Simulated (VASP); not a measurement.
These are PBE GGA, VASP's PBE PAW potentials (set 64) (plane waves; VASP 6.6.1) values and carry that method's errors.

The input files of a VASP run:

### INCAR
```
SYSTEM = CaF2(111) slab
PREC = Normal; ENCUT = 450; LREAL = F
LASPH = T
EDIFF = 1E-5; NELM = 100; NELMIN = 4
ALGO = Normal
ISMEAR = 0; SIGMA = 0.05
GGA = PE
IBRION = 2; NSW = 50; ISIF = 2
EDIFFG = -0.03
LWAVE = T; LCHARG = F
DIPOL = 0.5 0.5 0.5
LDIPOL = T; IDIPOL = 3
```

**KPOINTS**
```
Automatic mesh
0
Gamma
6 6 1
0 0 0
```

File POSCAR:
```
CaF2(111) slab
1
    3.9035619896     0.0000000000    -0.0000000000
   -1.9517815003     3.3805833659     0.0000000000
   -0.0000000000    -0.0000000000    24.7278620196
F Ca
6 3
Direct
  0.6666670000   0.3333330000   0.3388840000
  0.3333330000   0.6666670000   0.4677770000
  0.0000000000   0.0000000000   0.4033300000
  0.0000000000   0.0000000000   0.5966700000
  0.6666670000   0.3333330000   0.5322230000
  0.3333330000   0.6666670000   0.6611160000
  0.3333330000   0.6666670000   0.3711070000
  0.0000000000   0.0000000000   0.5000000000
  0.6666670000   0.3333330000   0.6288930000
```

POTCAR, in this order: F Ca_sv (PBE.64 set). Program: vasp_std.

### Question
Estimate the energy per atom (σ→0).

### Answer

| Property | Value |
|---|---|
| energy per atom (σ→0) | -5.716 eV/atom |

File OSZICAR:
```
...
DAV:   4    -0.514446109236E+02    0.47969E-05   -0.31356E-05   612   0.641E-02
   4 F= -.51444611E+02 E0= -.51444611E+02  d E =-.438730E-03
       N       E                     dE             d eps       ncg     rms          rms(c)
DAV:   1    -0.514446444740E+02   -0.28754E-04   -0.47385E-02   632   0.116E+00    0.226E-02
DAV:   2    -0.514447264462E+02   -0.81972E-04   -0.82533E-04   748   0.151E-01    0.114E-02
DAV:   3    -0.514447235057E+02    0.29405E-05   -0.96310E-06   604   0.239E-02    0.823E-03
DAV:   4    -0.514447215235E+02    0.19822E-05   -0.11745E-05   524   0.429E-02
   5 F= -.51444722E+02 E0= -.51444722E+02  d E =-.549329E-03
```

The cell is a thin slab with vacuum, built from CaF2 (fluorite): (111) face.
